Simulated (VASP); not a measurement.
## Ni(111) in VASP

Wanted: what it costs to take an electron out of Ni(111), held as cut.

Main program and level: VASP 6.6.1; r2SCAN, spin-polarised from a ferromagnetic start; plane waves and PAW (Ni).

### Step 1. The starting structure

The cell holds 7 atoms: 7 Ni. Cell: a = 2.489 Å, b = 2.489 Å, c = 30.194 Å, α = 90.0°, β = 90.0°, γ = 60.0°. Vacuum lies along c.

As a file:

```xyz
7
Lattice="2.4890 0.0000 0.0000 1.2445 2.1556 0.0000 0.0000 0.0000 30.1936" Properties=species:S:1:pos:R:3
Ni    0.0000    0.0000    9.0000
Ni    1.2445    0.7185   11.0323
Ni    2.4890    1.4370   13.0645
Ni    0.0000    0.0000   15.0968
Ni    1.2445    0.7185   17.1291
Ni    2.4890    1.4370   19.1614
Ni    0.0000    0.0000   21.1936
```

### Step 2. Vacuum level and density of states

A static run writes the electrostatic potential without exchange and correlation (LVHAR), which is flat in the vacuum and gives the level to count from. The dipole correction cancels the field that unlike faces would set up across the vacuum.

INCAR reads:

```
SYSTEM = Ni
PREC = Normal
ENCUT = 300
EDIFF = 1E-06
NELM = 120
ISMEAR = -1
SIGMA = 0.1
LREAL = .FALSE.
ALGO = Normal
METAGGA = R2SCAN
LASPH = .TRUE.
NBANDS = 62
ISPIN = 2
MAGMOM = 1 1 1 1 1 1 1
LMAXMIX = 4
LORBIT = 11
LWAVE = .FALSE.
LCHARG = .TRUE.
IDIPOL = 3
LDIPOL = .TRUE.
DIPOL = 0.5 0.5 0.5
LVHAR = .TRUE.
LVACPOTAV = .TRUE.
LELF = .TRUE.
NEDOS = 1500
```

POSCAR reads:

```
Ni
1.0
    2.4890158698      0.0000000000      0.0000000000
    1.2445079349      2.1555509736      0.0000000000
    0.0000000000      0.0000000000     30.1936376853
Ni
7
Direct
    0.0000000000      0.0000000000      0.2980760415
    0.3333333333      0.3333333333      0.3653840277
    0.6666666667      0.6666666667      0.4326920138
    0.0000000000      0.0000000000      0.5000000000
    0.3333333333      0.3333333333      0.5673079862
    0.6666666667      0.6666666667      0.6346159723
    0.0000000000      0.0000000000      0.7019239585
```

KPOINTS reads:

```
Automatic mesh
0
Gamma
21 21 1
0 0 0
```

KPOINTS_OPT reads:

```
Line mode
14
Line-mode
Reciprocal
  0.00000000   0.00000000   0.00000000 GAMMA
  0.00000000  -0.50000000   0.00000000 M

  0.00000000  -0.50000000   0.00000000 M
  0.33333333  -0.33333333   0.00000000 K

  0.33333333  -0.33333333   0.00000000 K
  0.00000000   0.00000000   0.00000000 GAMMA
```

PAW data sets: Ni (PBE family, release 64).

On the command line:

```console
$ mpirun -np 2 vasp_std
```

What it wrote:

```text
[banner, memory and clock lines left out]
running    2 mpi-ranks, on    1 nodes
 distrk:  each k-point on    2 cores,    1 groups
 distr:  one band on    1 cores,    2 groups

 POSCAR found type information on POSCAR Ni
 POSCAR found :  1 types and       7 ions
|                                                                             |
|               ----> ADVICE to this user running VASP <----                  |
|                                                                             |
|     You enforced a specific xc type in the INCAR file but a different       |
|     [... a line on the potential file left out ...]
|     I HOPE YOU KNOW WHAT YOU ARE DOING!                                     |
|                                                                             |

 LDA part: xc-table for (None), standard interpolation
 POSCAR, INCAR and KPOINTS ok, starting setup
 FFT: planning ... GRIDC
 FFT: planning ... GRID_SOFT
 FFT: planning ... GRID
 WAVECAR not read
 entering main loop
       N       E                     dE             d eps       ncg     rms          rms(c)
DAV:   1     0.384624570439E+03    0.38462E+03   -0.22207E+04 12048   0.911E+02
DAV:   2    -0.550325762917E+02   -0.43966E+03   -0.40612E+03 11948   0.245E+02
DAV:   3    -0.979954950476E+02   -0.42963E+02   -0.39933E+02 13024   0.963E+01
DAV:   4    -0.988648917761E+02   -0.86940E+00   -0.86731E+00 13506   0.164E+01
DAV:   5    -0.988835389153E+02   -0.18647E-01   -0.18646E-01 17402   0.150E+00    0.273E+01
DAV:   6    -0.914128663521E+02    0.74707E+01   -0.83475E+01 14378   0.104E+02    0.362E+01
DAV:   7    -0.101886030678E+03   -0.10473E+02   -0.58866E+01 14696   0.127E+02    0.476E+01
DAV:   8    -0.895560451408E+02    0.12330E+02   -0.47902E+01 16968   0.673E+01    0.361E+01
DAV:   9    -0.839202831107E+02    0.56358E+01   -0.19787E+01 16200   0.447E+01    0.226E+01
DAV:  10    -0.845155087323E+02   -0.59523E+00   -0.23854E+01 14738   0.645E+01    0.232E+01
DAV:  11    -0.848025681140E+02   -0.28706E+00   -0.13856E+01 14200   0.393E+01    0.279E+01
DAV:  12    -0.819063565223E+02    0.28962E+01   -0.32209E+00 14940   0.245E+01    0.133E+01
DAV:  13    -0.820630318325E+02   -0.15668E+00   -0.71270E-01 13470   0.638E+00    0.950E+00
DAV:  14    -0.821008616142E+02   -0.37830E-01   -0.27726E+00 19890   0.144E+01    0.515E+00
DAV:  15    -0.821796952017E+02   -0.78834E-01   -0.24699E-01 13128   0.482E+00    0.611E+00
DAV:  16    -0.822117598793E+02   -0.32065E-01   -0.12194E-01 13278   0.407E+00    0.661E+00
DAV:  17    -0.821245900119E+02    0.87170E-01   -0.18867E-01 14256   0.534E+00    0.607E+00
DAV:  18    -0.820816479791E+02    0.42942E-01   -0.28029E-01 14600   0.615E+00    0.475E+00
DAV:  19    -0.821879239022E+02   -0.10628E+00   -0.60445E-01 15480   0.838E+00    0.596E+00
DAV:  20    -0.822613160319E+02   -0.73392E-01   -0.88762E-02 13958   0.238E+00    0.600E+00
DAV:  21    -0.823248828940E+02   -0.63567E-01   -0.32492E-02 14458   0.165E+00    0.587E+00
DAV:  22    -0.823324855159E+02   -0.76026E-02   -0.17340E-02 13574   0.179E+00    0.511E+00
DAV:  23    -0.823133169093E+02    0.19169E-01   -0.64935E-02 15034   0.384E+00    0.332E+00
DAV:  24    -0.822929091312E+02    0.20408E-01   -0.53111E-02 16568   0.238E+00    0.170E+00
DAV:  25    -0.822914033598E+02    0.15058E-02   -0.12448E-02 14926   0.786E-01    0.129E+00
DAV:  26    -0.822904934471E+02    0.90991E-03   -0.10425E-02 18232   0.123E+00    0.804E-01
DAV:  27    -0.822905728678E+02   -0.79421E-04   -0.96873E-03 16312   0.109E+00    0.580E-01
DAV:  28    -0.822936267922E+02   -0.30539E-02   -0.76589E-03 17446   0.752E-01    0.943E-01
DAV:  29    -0.822939052497E+02   -0.27846E-03   -0.24086E-03 14108   0.444E-01    0.101E+00
DAV:  30    -0.822930137218E+02    0.89153E-03   -0.18605E-03 14542   0.689E-01    0.774E-01
[...]
DAV:  45    -0.822858064538E+02   -0.40080E-04   -0.15055E-06  9648   0.724E-03    0.265E-03
DAV:  46    -0.822858163724E+02   -0.99186E-05   -0.10648E-06  9362   0.547E-03    0.217E-03
DAV:  47    -0.822858209176E+02   -0.45452E-05   -0.38835E-07  8928   0.356E-03    0.152E-03
DAV:  48    -0.822858266799E+02   -0.57622E-05   -0.72118E-07  9102   0.317E-03    0.133E-03
DAV:  49    -0.822858217075E+02    0.49724E-05   -0.64264E-07  8990   0.319E-03    0.938E-04
DAV:  50    -0.822858205730E+02    0.11345E-05   -0.48936E-07  8708   0.249E-03    0.811E-04
DAV:  51    -0.822858265775E+02   -0.60046E-05   -0.52987E-07  8984   0.317E-03    0.454E-04
DAV:  52    -0.822858144817E+02    0.12096E-04   -0.65358E-07  8998   0.296E-03    0.545E-04
DAV:  53    -0.822858185038E+02   -0.40221E-05   -0.10748E-07  8240   0.157E-03    0.471E-04
DAV:  54    -0.822858198194E+02   -0.13156E-05   -0.27295E-07  8814   0.209E-03    0.438E-04
DAV:  55    -0.822858186434E+02    0.11760E-05   -0.11403E-07  8332   0.145E-03    0.430E-04
DAV:  56    -0.822858195345E+02   -0.89104E-06   -0.25768E-07  8486   0.184E-03
|                                                                             |
|           W    W    AA    RRRRR   N    N  II  N    N   GGGG   !!!           |
|           W    W   A  A   R    R  NN   N  II  NN   N  G    G  !!!           |
|           W    W  A    A  R    R  N N  N  II  N N  N  G       !!!           |
|           W WW W  AAAAAA  RRRRR   N  N N  II  N  N N  G  GGG   !            |
|           WW  WW  A    A  R   R   N   NN  II  N   NN  G    G                |
|           W    W  A    A  R    R  N    N  II  N    N   GGGG   !!!           |
|                                                                             |
|     Did not find any points to average over, which means that no vacuum     |
|     field-free region was found. Please increase the size of  your cell     |
|     in the dimension of the dipole correction to obtain accurate            |
|     workfunction values.                                                    |
|                                                                             |

   1 F= -.82285820E+02 E0= -.82146535E+02  d E =-.278570E+00  mag=     5.3350
 Start KPOINTS_OPT (optional k-point list driver)
k-point batch [1-42\42]
       N       E                     dE             ncg
DAV:   1     0.174028323687E+05   -0.54399E+05    10568
DAV:   2    -0.539851479887E+02   -0.17457E+05    10478
DAV:   3    -0.166984387030E+04   -0.16159E+04    11388
DAV:   4    -0.170186388996E+04   -0.32020E+02    11702
DAV:   5    -0.170272462466E+04   -0.86073E+00    15470
DAV:   6    -0.170273086098E+04   -0.62363E-02    12494
DAV:   7    -0.170273107960E+04   -0.21863E-03    15598
DAV:   8    -0.170273108204E+04   -0.24390E-05     8058
DAV:   9    -0.170273108242E+04   -0.37889E-06     6780
|                                                                             |
|           W    W    AA    RRRRR   N    N  II  N    N   GGGG   !!!           |
|           W    W   A  A   R    R  NN   N  II  NN   N  G    G  !!!           |
|           W    W  A    A  R    R  N N  N  II  N N  N  G       !!!           |
|           W WW W  AAAAAA  RRRRR   N  N N  II  N  N N  G  GGG   !            |
|           WW  WW  A    A  R   R   N   NN  II  N   NN  G    G                |
|           W    W  A    A  R    R  N    N  II  N    N   GGGG   !!!           |
|                                                                             |
|     Did not find any points to average over, which means that no vacuum     |
|     field-free region was found. Please increase the size of  your cell     |
|     in the dimension of the dipole correction to obtain accurate            |
|     workfunction values.                                                    |
|                                                                             |
```

Elapsed: 18 min, on 2 MPI ranks of Intel Xeon 6975P-C (Granite Rapids), shared host; peak memory 0.69 GiB.

Lines that name or quote the potential files are left out of all logs, and their timing lines are given in words.

Parts of OUTCAR (step 2):

```text
ion  position               nearest neighbor table
   1  0.000  0.000  0.298-   2 2.49   2 2.49   2 2.49
   2  0.333  0.333  0.365-   3 2.49   3 2.49   3 2.49   1 2.49   1 2.49   1 2.49
   3  0.667  0.667  0.433-   2 2.49   2 2.49   2 2.49   4 2.49   4 2.49   4 2.49
   4  0.000  0.000  0.500-   3 2.49   5 2.49   3 2.49   5 2.49   3 2.49   5 2.49
   5  0.333  0.333  0.567-   6 2.49   6 2.49   6 2.49   4 2.49   4 2.49   4 2.49
   6  0.667  0.667  0.635-   5 2.49   5 2.49   5 2.49   7 2.49   7 2.49   7 2.49
   7  0.000  0.000  0.702-   6 2.49   6 2.49   6 2.49

  LATTYP: Found a hexagonal cell.
 ALAT       =     2.4890158697
 C/A-ratio  =    12.1307533843

 Subroutine GETGRP returns: Found 12 space group operations
 (whereof 12 operations were pure point group operations)

The static configuration has the point symmetry D_3d.

 Found     48 irreducible k-points:

   k-points           NKPTS =     48   k-points in BZ     NKDIM =     48   number of bands    NBANDS=     62

   dimension x,y,z NGX =    12 NGY =   12 NGZ =  128
   dimension x,y,z NGXF=    24 NGYF=   24 NGZF=  256

   ENCUT  =  300.0 eV  22.05 Ry    4.70 a.u.   3.52  3.52 42.64*2*pi/ulx,y,z

   NELECT =      70.0000    total number of electrons

 k-points in reciprocal lattice and weights: Automatic mesh
   0.00000000  0.00000000  0.00000000       0.002
   0.04761905  0.00000000  0.00000000       0.014
   0.09523810  0.00000000  0.00000000       0.014
   0.14285714 -0.00000000  0.00000000       0.014
   0.19047619  0.00000000  0.00000000       0.014
   0.23809524  0.00000000  0.00000000       0.014
   0.28571429 -0.00000000  0.00000000       0.014
   0.33333333 -0.00000000  0.00000000       0.014
   0.38095238  0.00000000  0.00000000       0.014
[...]
-0.38095238  0.28571429  0.00000000       0.027
  -0.33333333  0.33333333  0.00000000       0.005

 dipolmoment           0.000000      0.000000      0.000000 electrons x Angstroem

 average (electrostatic) potential at core
       1 -94.6755       2 -94.8818       3 -94.7946       4 -94.7954       5 -94.7946
       6 -94.8818       7 -94.6755

 E-fermi :   1.8860

 spin component 1
 k-point     1 :       0.0000    0.0000    0.0000
  band No.  band energies     occupation
    ...
     39       0.6997      0.99999
     40       0.7906      0.99998
     41       0.7909      0.99998
     42       1.3730      0.99412
     43       1.7963      0.71029
     44       6.5057      0.00000
     45       6.7349      0.00000
     46       7.2042      0.00000
     47       8.1935      0.00000
     48       8.5114      0.00000
    ...

 k-point     2 :       0.0476    0.0000    0.0000
  band No.  band energies     occupation
    ...
     38       0.5979      1.00000
     39       0.7001      0.99999
     40       0.7934      0.99998
     41       0.8823      0.99996
     42       1.6677      0.89872
     43       2.1209      0.08718
     44       6.5759      0.00000
     45       6.8080      0.00000
     46       7.2683      0.00000
     47       8.2633      0.00000
    ...

 k-point     3 :       0.0952    0.0000    0.0000
  band No.  band energies     occupation
    ...
     37       0.6003      1.00000
     38       0.6838      0.99999
     39       0.7014      0.99999
     40       0.8004      0.99998
     41       1.2928      0.99735
     42       2.2117      0.03708
     43       2.7742      0.00014
     44       6.7850      0.00000
     45       7.0273      0.00000
     46       7.4590      0.00000
    ...

 k-point     4 :       0.1429   -0.0000    0.0000
  band No.  band energies     occupation
    ...
     37       0.6029      1.00000
     38       0.7041      0.99999
     39       0.8113      0.99998
     40       0.9474      0.99992
     41       1.7641      0.77195
     42       2.8423      0.00007
     43       3.5573      0.00000
     44       7.1286      0.00000
     45       7.3927      0.00000
     46       7.7733      0.00000
    ...

 k-point     5 :       0.1905    0.0000    0.0000
  band No.  band energies     occupation
    ...
     36       0.5249      1.00000
     37       0.6056      1.00000
     38       0.7084      0.99999
     39       0.8244      0.99998
     40       1.2560      0.99817
     41       2.2770      0.01964
     42       3.5336      0.00000
     43       4.4282      0.00000
     44       7.5967      0.00000
     45       7.9041      0.00000
    ...

 k-point     6 :       0.2381    0.0000    0.0000
  band No.  band energies     occupation
    ...
     36       0.6123      1.00000
     37       0.6956      0.99999
     38       0.7149      0.99999
     39       0.8375      0.99997
     40       1.6129      0.93881
     41       2.8386      0.00007
     42       4.2783      0.00000
     43       5.3724      0.00000
     44       8.1709      0.00000
     45       8.5596      0.00000
    ...

  Total       -4.6421024     -4.6421024     -3.0944796     -0.0000000      0.0000000      0.0000000
  in kB      -45.9117557    -45.9117557    -30.6053115     -0.0000000      0.0000000      0.0000000
  external PRESSURE =     -40.8096076 kB  Pullay stress =       0.0000000 kB

  energy-cutoff  :      300.00
  volume of cell :      161.99
      direct lattice vectors                 reciprocal lattice vectors
     2.489015870  0.000000000  0.000000000     0.401765217 -0.231959256  0.000000000
     1.244507935  2.155550974  0.000000000     0.000000000  0.463918512  0.000000000
     0.000000000  0.000000000 30.193637685     0.000000000  0.000000000  0.033119560

 POSITION                                       TOTAL-FORCE (eV/Angst)
 -----------------------------------------------------------------------------------
      0.00000      0.00000      9.00000        -0.000000     -0.000000      0.258780
      1.24451      0.71852     11.03227        -0.000000      0.000000     -0.113864
      2.48902      1.43703     13.06455         0.000000     -0.000000     -0.012164
      0.00000      0.00000     15.09682         0.000000     -0.000000      0.000000
      1.24451      0.71852     17.12909        -0.000000     -0.000000      0.012164
      2.48902      1.43703     19.16136         0.000000      0.000000      0.113864
      0.00000      0.00000     21.19364         0.000000      0.000000     -0.258780
 -----------------------------------------------------------------------------------
    total drift:                                0.000000      0.000000      0.000000

  FREE ENERGIE OF THE ION-ELECTRON SYSTEM (eV)
  ---------------------------------------------------
  free  energy   TOTEN  =       -82.2858195345 eV

  energy  without entropy=      -82.0072497929  energy(sigma->0) =      -82.14653466

 total charge
# of ion       s       p       d       tot
------------------------------------------
    1        0.508   0.404   8.275   9.187
    2        0.510   0.516   8.289   9.315
    3        0.514   0.517   8.298   9.330
    4        0.514   0.518   8.296   9.328
    5        0.514   0.517   8.298   9.330
    6        0.510   0.516   8.289   9.315
    7        0.508   0.404   8.275   9.187
--------------------------------------------------
tot          3.579   3.392  58.020  64.991

 magnetization (x)
# of ion       s       p       d       tot
------------------------------------------
    1       -0.005  -0.037   0.874   0.832
    2       -0.008  -0.044   0.850   0.798
    3       -0.010  -0.041   0.794   0.743
    4       -0.011  -0.043   0.804   0.750
    5       -0.010  -0.041   0.794   0.743
    6       -0.008  -0.044   0.850   0.798
    7       -0.005  -0.037   0.874   0.832
--------------------------------------------------
tot         -0.059  -0.288   5.841   5.494

[... 6 further parts left out ...]
```

The magnetic state follows from one typed start and may not be the lowest. With spin, VASP writes an ELF for each channel. SCAN-type functionals tend to overstate the moments of itinerant magnets. The PAW data sets were made with PBE, which is usual practice but a small mismatch for other functionals.

Numbers from this step:

* electronic cycles: 56
* electrons: 70
* free energy (TOTEN): -82.2858 eV
* energy at zero smearing: -82.1465 eV
* Fermi energy: 1.886 eV
* moment of the cell, from the last line of the log: 5.335 μB
* metallic: yes
* DOS at the Fermi level: 8.384 states/eV/cell
* dipole moment: 0, 0, 0 e·Å
* work functions of the upper and lower face: 4.831, 4.831 eV

Spin moment in the PAW sphere by atom:

```
atom  spin moment in the PAW sphere (μB)
 Ni1                               0.832
 Ni2                               0.798
 Ni3                               0.743
 Ni4                               0.750
 Ni5                               0.743
 Ni6                               0.798
 Ni7                               0.832
```

Spin up. Electronic bands along the path, in eV, zero at the Fermi level; # counts the bands kept:

```
          point    #33    #34    #35    #36    #37    #38    #39    #40
              Γ  -1.65  -1.49  -1.49  -1.29  -1.29  -1.19  -1.19  -1.10
0.46 of the way  -1.69  -1.57  -1.41  -1.28  -1.22  -1.17  -1.05  -0.33
              M  -0.95  -0.93  -0.93   0.04   0.86   1.59   2.09   2.35
0.54 of the way  -1.17  -1.07  -1.05   2.12   2.44   2.81   3.19   3.55
              K  -1.21  -1.16  -1.16   4.72   4.76   4.76   4.81   5.04
0.46 of the way  -1.27  -1.26  -1.20  -1.04  -1.00  -0.96  -0.42   0.65
              Γ  -1.65  -1.49  -1.49  -1.29  -1.29  -1.19  -1.19  -1.10
```

[end of part 1 of 2]

[Lines on the potential files, build, host, timing and source positions are cut from VASP's logs without a mark.]

[Logs are printed without paths, hosts, clocks, repeated set-up lines and the standing remarks that a program may print on its own settings, such as how far it seeks lower states.]

[Hosts, paths, dates, database ids (printed as entryN), source tags and the programs' standing remarks are cut or masked in the printed files.]

[Runs that stopped without an error message from VASP are left out.]

[In band tables of VASP the shares of atoms and orbitals are scaled to a sum of 1 inside the atoms' spheres.]
